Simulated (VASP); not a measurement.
Write the native input for VASP 6.6.1 that does the following.

```
Task                   : single point
Functional             : PBE
Potentials or basis    : VASP PAW PBE potentials, release 64 (Br, Zn)
Cutoff                 : 520 eV
k mesh                 : 1 × 1 × 1
Occupations            : gaussian, width 0.01 eV
Spin                   : no spin polarisation
Further INCAR settings : ALGO = Normal; EDIFF = 1e-06
```

The structure of Br2Zn lies in POSCAR:

```
ZnBr2
1.0
   11.0000000000      0.0000000000      0.0000000000
    0.0000000000     13.0000000000      0.0000000000
    0.0000000000      0.0000000000     11.0000000000
Br Zn
2 1
Direct
    0.5915760000      0.6401590000      0.5715700000
    0.4108410000      0.3578530000      0.4298910000
    0.5042430000      0.5011140000      0.5079250000
```

The cell isn't the ideal one: atoms moved at random, drawn with an rms of 0.05 Å.

One way to write it, as run:

INCAR

```
PREC = Accurate
ENCUT = 520
EDIFF = 1E-6
ISMEAR = 0
SIGMA = 0.01
LREAL = F
LASPH = T
NELM = 100
ALGO = Normal
ISIF = 2
LWAVE = F
LCHARG = F
GGA = PE
```

KPOINTS

```
regular mesh
0
Gamma
  1 1 1
```

Potentials or basis: VASP PAW PBE potentials, release 64 (Br, Zn).

Command:

```console
$ cat potpaw_PBE.64/Br/POTCAR potpaw_PBE.64/Zn/POTCAR > POTCAR
$ mpirun -np 1 vasp_gam > vasp.out
```

Results of the run:

| Property | Result |
| --- | --- |
| Largest force | 1.652 eV/Å |
| Gap between the frontier levels | 4.39 eV |

It took 100 s on 1 thread of Intel(R) Xeon(R) Platinum 8559C (Emerald Rapids) (shared host), peak memory 1.1 GiB.
